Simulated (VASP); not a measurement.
Consider the following.

```xyz
2
Lattice="0.0000 2.7518 2.6693 2.7518 0.0000 2.6693 2.7518 2.7518 0.0000" Properties=species:S:1:pos:R:3 pbc="T T T"
Mg     0.0000     0.0000     0.0000
Se     2.7518     2.7518     2.6693
```

Computed with PBE GGA, VASP's PBE PAW potentials (set 64) (plane waves; VASP). Run with 480 eV cut-off, 8×8×8 Γ-centred mesh, Gaussian smearing of 0.050 eV, potentials Mg Se.

Q: Estimate the energy per atom (σ→0), pressure.

A: 
- energy per atom (σ→0): -3.737 eV/atom
- pressure: 2.14 GPa

Total energies compare only between runs with the same potentials, cut-off and functional.

The compound is MgSe in the rock salt structure. This cell was strained or had an atom moved on purpose.
